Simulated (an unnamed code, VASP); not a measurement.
# Zn4Se3S: VASP beside the unnamed code

Aim: how closely do two programs agree when they are given the same cell, functional and k mesh? The cell is generated by rule, not measured, and may not be a known phase. The cell is taken from a series of runs on this material, whose earlier steps may have relaxed, scaled, displaced or heated it; both programs get it as it stands.

Program: the unnamed code. Level of theory: plane waves, with VASP 6.6.1 beside it; LDA. Results are calculated unless marked as measured.

## Step 1: Starting point

It takes space group P-43m (No. 215, cubic). The conventional cell has a = 5.499 Å, b = 5.499 Å, c = 5.499 Å, α = 90.00°, β = 90.00°, γ = 90.00°. Nearest to S lie 4 Zn at 2.32 Å. Zn has 1 S at 2.32 Å and 3 Se at 2.40 Å nearest. Nearest to Se lie 4 Zn at 2.40 Å. Farther neighbours and most contacts between anions are not listed.

## Step 2: VASP: relaxation of cell and atoms, LDA, pair 1

The relaxed volume is the usual yardstick between codes: in a stiff, nearly cubic crystal its relative difference is about their pressure difference at one cell divided by the bulk modulus.

Lines of VASP's logs that name or quote its potential files are left out.

INCAR

```
SYSTEM = Zn4Se3S
PREC = Accurate
ENCUT = 500
EDIFF = 1E-07
NELM = 120
ISMEAR = 0
SIGMA = 0.01
LREAL = .FALSE.
ALGO = Normal
GGA = CA
NBANDS = 44
LORBIT = 11
LWAVE = .FALSE.
LCHARG = .FALSE.
ISIF = 3
IBRION = 2
NSW = 80
EDIFFG = -0.005
LASPH = .TRUE.
GGA_COMPAT = .FALSE.
NELMIN = 4
EFERMI = MIDGAP
KPAR = 2
```

POSCAR

```
Zn4Se3S
1.0
    5.4990810000      0.0000000000      0.0000000000
    0.0000000000      5.4990810000      0.0000000000
    0.0000000000      0.0000000000      5.4990810000
S Zn Se
1 4 3
Direct
    0.2499999545      0.7500000455      0.7500000455
    0.0067816786      0.9932183214      0.9932183214
    0.4932182305      0.5067817695      0.9932183214
    0.4932182305      0.9932183214      0.5067817695
    0.0067816786      0.5067817695      0.5067817695
    0.2499999545      0.2499999545      0.2499999545
    0.7500000455      0.7500000455      0.2499999545
    0.7500000455      0.2499999545      0.7500000455
```

KPOINTS

```
Automatic mesh
0
Gamma
6 6 6
0 0 0
```

PAW data sets: S, Zn and Se (LDA family, release 64).

Started as:

```console
$ mpirun -np 2 vasp_std
```

Numbers of over 12 decimals in the logs are rounded to 6 here.

Log:

```text
[banner, memory and clock lines left out]
running    2 mpi-ranks, on    1 nodes
 distrk:  each k-point on    1 cores,    2 groups
 distr:  one band on    1 cores,    1 groups

 POSCAR found type information on POSCAR S ZnSe
 POSCAR found :  3 types and       8 ions
 LDA part: xc-table for (Slater(with rela. corr.)+CA(PZ))
 , standard interpolation
 POSCAR, INCAR and KPOINTS ok, starting setup
 FFT: planning ... GRIDC
 FFT: planning ... GRID_SOFT
 FFT: planning ... GRID
 WAVECAR not read
 entering main loop
       N       E                     dE             d eps       ncg     rms          rms(c)
DAV:   1     0.557849054104E+03    0.55785E+03   -0.32497E+04  1760   0.188E+03
DAV:   2     0.409804748180E+02   -0.51687E+03   -0.50257E+03  1776   0.425E+02
DAV:   3    -0.286132390705E+02   -0.69594E+02   -0.68497E+02  1928   0.150E+02
DAV:   4    -0.316086859507E+02   -0.29954E+01   -0.29841E+01  2072   0.300E+01
DAV:   5    -0.316463089500E+02   -0.37623E-01   -0.37593E-01  2028   0.343E+00    0.119E+01
DAV:   6    -0.303160509375E+02    0.13303E+01   -0.32625E+00  2492   0.395E+01    0.889E+00
DAV:   7    -0.302982638202E+02    0.17787E-01   -0.26854E+00  1880   0.705E+00    0.346E+00
DAV:   8    -0.302703872433E+02    0.27877E-01   -0.11306E-01  2192   0.341E+00    0.122E+00
DAV:   9    -0.302676967872E+02    0.26905E-02   -0.28877E-02  2224   0.204E+00    0.293E-01
DAV:  10    -0.302676714221E+02    0.25365E-04   -0.15175E-03  2056   0.403E-01    0.187E-01
DAV:  11    -0.302676975421E+02   -0.26120E-04   -0.62472E-04  2420   0.115E-01    0.408E-02
DAV:  12    -0.302676923866E+02    0.51556E-05   -0.90901E-05  2040   0.587E-02    0.309E-02
DAV:  13    -0.302676955105E+02   -0.31239E-05   -0.29220E-05  2200   0.634E-02    0.130E-02
DAV:  14    -0.302676943850E+02    0.11255E-05   -0.64848E-06  2192   0.428E-02    0.326E-03
DAV:  15    -0.302676944909E+02   -0.10590E-06   -0.13566E-06  2256   0.729E-03    0.184E-03
DAV:  16    -0.302676944653E+02    0.25625E-07   -0.22220E-07  1048   0.678E-03
   1 F= -.30267694E+02 E0= -.30267694E+02  d E =-.302677E+02
 curvature:   0.00 expect dE= 0.000E+00 dE for cont linesearch  0.000E+00
 trial: gam= 0.00000 g(F)=  0.107E-04 g(S)=  0.244E-02 ort = 0.000E+00 (trialstep = 0.100E+01)
 search vector abs. value=  0.245E-02
 bond charge predicted
       N       E                     dE             d eps       ncg     rms          rms(c)
DAV:   1    -0.303020509519E+02   -0.34356E-01   -0.47873E-01  2236   0.902E+00    0.132E+00
DAV:   2    -0.302730162385E+02    0.29035E-01   -0.11709E-01  2088   0.565E+00    0.490E-01
DAV:   3    -0.302695667283E+02    0.34495E-02   -0.48218E-03  1844   0.346E-01    0.246E-01
DAV:   4    -0.302685665870E+02    0.10001E-02   -0.62086E-04  2008   0.147E-01    0.101E-01
DAV:   5    -0.302684427655E+02    0.12382E-03   -0.11988E-04  2524   0.144E-01    0.129E-02
DAV:   6    -0.302684495872E+02   -0.68217E-05   -0.98296E-05  1840   0.884E-02    0.114E-02
DAV:   7    -0.302684497427E+02   -0.15556E-06   -0.10420E-05  2220   0.319E-02    0.794E-03
DAV:   8    -0.302684493692E+02    0.37354E-06   -0.18138E-06  2076   0.148E-02    0.272E-03
DAV:   9    -0.302684493758E+02   -0.66102E-08   -0.10353E-07   984   0.166E-03
   2 F= -.30268449E+02 E0= -.30268449E+02  d E =-.754911E-03
 trial-energy change:   -0.000755  1 .order   -0.000641   -0.002451    0.001170
 step:   0.7154(harm=  0.6770)  dis= 0.00015  next Energy=   -30.268613 (dE=-0.919E-03)
 bond charge predicted
       N       E                     dE             d eps       ncg     rms          rms(c)
DAV:   1    -0.302713241604E+02   -0.28748E-02   -0.38524E-02  2220   0.253E+00    0.377E-01
DAV:   2    -0.302689555543E+02    0.23686E-02   -0.97780E-03  2052   0.169E+00    0.139E-01
DAV:   3    -0.302686782109E+02    0.27734E-03   -0.42491E-04  1840   0.110E-01    0.692E-02
DAV:   4    -0.302685989571E+02    0.79254E-04   -0.53915E-05  2104   0.455E-02    0.302E-02
DAV:   5    -0.302685879266E+02    0.11030E-04   -0.98894E-06  2532   0.421E-02    0.388E-03
DAV:   6    -0.302685884358E+02   -0.50920E-06   -0.77971E-06  1836   0.245E-02    0.312E-03
DAV:   7    -0.302685884433E+02   -0.75042E-08   -0.84781E-07  2116   0.853E-03
   3 F= -.30268588E+02 E0= -.30268588E+02  d E =-.893978E-03
 curvature:  -0.33 expect dE=-0.431E-05 dE for cont linesearch -0.407E-05
 trial: gam=-0.06529 g(F)=  0.116E-05 g(S)=  0.118E-04 ort = 0.173E-03 (trialstep = 0.943E+00)
 search vector abs. value=  0.789E-06
 reached required accuracy - stopping structural energy minimisation
```

Parts of OUTCAR (step 2):

```text
ion  position               nearest neighbor table
   1  0.250  0.750  0.750-   2 2.32   3 2.32   4 2.32   5 2.32
   2  0.007  0.993  0.993-   1 2.32   6 2.40   7 2.40   8 2.40
   3  0.493  0.507  0.993-   1 2.32   6 2.40   7 2.40   8 2.40
   4  0.493  0.993  0.507-   1 2.32   6 2.40   8 2.40   7 2.40
   5  0.007  0.507  0.507-   1 2.32   7 2.40   8 2.40   6 2.40
   6  0.250  0.250  0.250-   2 2.40   3 2.40   4 2.40   5 2.40
   7  0.750  0.750  0.250-   2 2.40   3 2.40   5 2.40   4 2.40
   8  0.750  0.250  0.750-   2 2.40   4 2.40   5 2.40   3 2.40

  LATTYP: Found a simple cubic cell.
 ALAT       =     5.4990810000

 Subroutine GETGRP returns: Found 24 space group operations
 (whereof  6 operations were pure point group operations)

The static configuration has the point symmetry C_3v.
 The point group associated with its full space group is T_d .

 Found     20 irreducible k-points:

   k-points           NKPTS =     20   k-points in BZ     NKDIM =     20   number of bands    NBANDS=     44

   dimension x,y,z NGX =    40 NGY =   40 NGZ =   40
   dimension x,y,z NGXF=    80 NGYF=   80 NGZF=   80

   ENCUT  =  500.0 eV  36.75 Ry    6.06 a.u.  10.03 10.03 10.03*2*pi/ulx,y,z

   NELECT =      72.0000    total number of electrons

 k-points in reciprocal lattice and weights: Automatic mesh
   0.00000000  0.00000000  0.00000000       0.005
   0.16666667  0.00000000  0.00000000       0.028
   0.33333333  0.00000000  0.00000000       0.028
   0.50000000  0.00000000  0.00000000       0.014
   0.16666667  0.16666667  0.00000000       0.056
   0.33333333  0.16666667  0.00000000       0.111
   0.50000000  0.16666667  0.00000000       0.056
   0.33333333  0.33333333  0.00000000       0.056
   0.50000000  0.33333333  0.00000000       0.056
[...]
0.50000000  0.50000000  0.33333333       0.028
   0.50000000  0.50000000  0.50000000       0.005

 average (electrostatic) potential at core
       1 -89.5210       2 -37.7008       3 -37.7008       4 -37.7008       5 -37.7008
       6 -61.6066       7 -61.6066       8 -61.6066

 E-fermi :   2.8081

 k-point     1 :       0.0000    0.0000    0.0000
  band No.  band energies     occupation
    ...
     32      -0.2161      2.00000
     33      -0.2161      2.00000
     34       2.0937      2.00000
     35       2.0937      2.00000
     36       2.0937      2.00000
     37       3.5226      0.00000
     38       4.7333      0.00000
     39       4.7333      0.00000
     40       5.1213      0.00000
     41       5.5188      0.00000
    ...

 k-point     2 :       0.1667    0.0000    0.0000
  band No.  band energies     occupation
    ...
     32      -0.1699      2.00000
     33      -0.1699      2.00000
     34       1.3304      2.00000
     35       1.8695      2.00000
     36       1.8695      2.00000
     37       4.3267      0.00000
     38       4.9271      0.00000
     39       5.2092      0.00000
     40       5.4688      0.00000
     41       5.6894      0.00000
    ...

 k-point     3 :       0.3333    0.0000    0.0000
  band No.  band energies     occupation
    ...
     32       0.1514      2.00000
     33       0.1514      2.00000
     34       0.2192      2.00000
     35       1.3442      2.00000
     36       1.3442      2.00000
     37       5.3044      0.00000
     38       5.5038      0.00000
     39       5.9805      0.00000
     40       6.4018      0.00000
     41       6.5702      0.00000
    ...

  Total        0.0255007      0.0255007      0.0255007      0.0000000     -0.0000000     -0.0000000
  in kB        0.2445280      0.2445280      0.2445280      0.0000000     -0.0000000     -0.0000000
  external PRESSURE =       0.2445280 kB  Pullay stress =       0.0000000 kB

  energy-cutoff  :      500.00
  volume of cell :      167.08
      direct lattice vectors                 reciprocal lattice vectors
     5.507795494  0.000000000 -0.000000000     0.181560844  0.000000000  0.000000000
     0.000000000  5.507795494 -0.000000000    -0.000000000  0.181560844  0.000000000
    -0.000000000 -0.000000000  5.507795494     0.000000000  0.000000000  0.181560844

 POSITION                                       TOTAL-FORCE (eV/Angst)
 -----------------------------------------------------------------------------------
      1.37695      4.13085      4.13085        -0.000000     -0.000000      0.000000
      0.03750      5.47029      5.47029         0.001416     -0.001416     -0.001416
      2.71640      2.79140      5.47029        -0.001416      0.001416     -0.001416
      2.71640      5.47029      2.79140        -0.001416     -0.001416      0.001416
      0.03750      2.79140      2.79140         0.001416      0.001416      0.001416
      1.37695      1.37695      1.37695        -0.000000      0.000000      0.000000
      4.13085      4.13085      1.37695        -0.000000      0.000000      0.000000
      4.13085      1.37695      4.13085        -0.000000     -0.000000      0.000000
 -----------------------------------------------------------------------------------
    total drift:                               -0.000303      0.000303      0.000303

  FREE ENERGIE OF THE ION-ELECTRON SYSTEM (eV)
  ---------------------------------------------------
  free  energy   TOTEN  =       -30.2685884433 eV

  energy  without entropy=      -30.2685884433  energy(sigma->0) =      -30.26858844

 reached required accuracy - stopping structural energy minimisation

 total charge
# of ion       s       p       d       tot
------------------------------------------
    1        1.315   2.416   0.000   3.731
    2        0.555   0.503   9.792  10.850
    3        0.555   0.503   9.792  10.850
    4        0.555   0.503   9.792  10.850
    5        0.555   0.503   9.792  10.850
    6        1.439   2.449   0.035   3.923
    7        1.439   2.449   0.035   3.923
    8        1.439   2.449   0.035   3.923
--------------------------------------------------
tot          7.852  11.775  39.275  58.903

[... 3 further parts left out ...]
```

CONTCAR:

```
Zn4Se3S
   1.00000000000000
     5.5077954942314928    0.0000000000000000   -0.0000000000000000
     0.0000000000000000    5.5077954942314928   -0.0000000000000000
    -0.0000000000000000   -0.0000000000000000    5.5077954942314928
  S               Zn              Se
     1     4     3
Direct
     0.2499999544999980    0.7500000455000020    0.7500000455000020
     0.0068086700185701    0.9931913299814299    0.9931913299814299
     0.4931912390814277    0.5068087609185723    0.9931913299814299
     0.4931912390814277    0.9931913299814299    0.5068087609185723
     0.0068086700185701    0.5068087609185723    0.5068087609185723
     0.2499999544999980    0.2499999544999980    0.2499999544999980
     0.7500000455000020    0.7500000455000020    0.2499999544999980
     0.7500000455000020    0.2499999544999980    0.7500000455000020
```

[end of part 1 of 3]

[Lines on the potential files, build, host, timing and source positions are cut from VASP's logs without a mark.]

[Logs are printed without paths, hosts, clocks, repeated set-up lines and the standing remarks that a program may print on its own settings, such as how far it seeks lower states.]

[Hosts, paths, dates, database ids (printed as entryN), source tags and the programs' standing remarks are cut or masked in the printed files.]

[VASP runs that did not converge can be left out without a line of their own.]
